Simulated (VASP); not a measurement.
**SrHI: single point with r2SCAN**

SrHI:

```
CELL_PARAMETERS angstrom
4.25500 0.06335 0.00129
0.06335 4.21941 -0.03993
0.00250 -0.07719 8.27924
ATOMIC_POSITIONS crystal
Sr 0.02287 0.49989 0.19263
Sr 0.48320 0.96299 0.83456
H 0.01581 0.00307 0.01804
H 0.50472 0.43426 0.02549
I 0.07824 0.49589 0.68427
I 0.48794 0.96007 0.28683
```

The cell was built by a generator and needn't be a form met in nature.

```json
{
 "Program": "VASP 6.6.1",
 "Task": "single point",
 "Functional": "r2SCAN",
 "Potentials or basis": "VASP PAW PBE potentials, release 64 (Sr_sv, H, I)",
 "Cutoff": "520 eV",
 "k mesh": "4 × 4 × 2, shifted",
 "Occupations": "fermi-dirac, width 0.0183 eV",
 "Spin": "no spin polarisation",
 "Dipole correction": "no",
 "Further INCAR settings": "ALGO = Normal; EDIFF = 1e-07"
}
```

```json
{
  "Pressure": "6.3 GPa",
  "Largest force": "2.512 eV/Å",
  "Band gap on the k mesh": "3.51 eV, indirect (least direct gap 3.63 eV)",
  "Valence electrons inside the program's atomic spheres": "Sr 8.14, 8.10; H 0.53; I 4.46, 4.49"
}
```

Forces on the atoms (eV/Å):
```
Sr  -0.901 -1.155 -1.491
Sr   1.542  0.649  1.874
H   -0.131 -0.212 -0.388
H    0.057  0.347 -0.516
I   -1.534 -0.652 -1.379
I    0.967  1.024  1.900
```

Stress tensor (GPa, compression positive):
```
7.56 0.51 2.24
0.51 8.70 1.33
2.24 1.33 2.60
```

Levels at points of the mesh, in eV from the valence-band top:
| k point | band 15 | band 16 | band 17 | band 18 | band 19 | band 20 | band 21 | band 22 |
| --- | --- | --- | --- | --- | --- | --- | --- | --- |
| (0.00, 0.12, 0.25) | -1.79 | -1.57 | -0.45 | -0.13 | 3.51 | 4.38 | 4.98 | 5.07 |

Run time: 4.9 min on 1 thread of Intel(R) Xeon(R) Platinum 8175M CPU @ 2.50GHz (Skylake/Cascade Lake), with other jobs on the host, peak memory 0.28 GiB.

Caveat: the PAW data sets were made with another functional, which shifts forces and pressure a little; spin-orbit coupling is left out, which moves the levels of the heavy elements. r2SCAN opens gaps a little over a GGA but as a rule still falls short of measured ones.
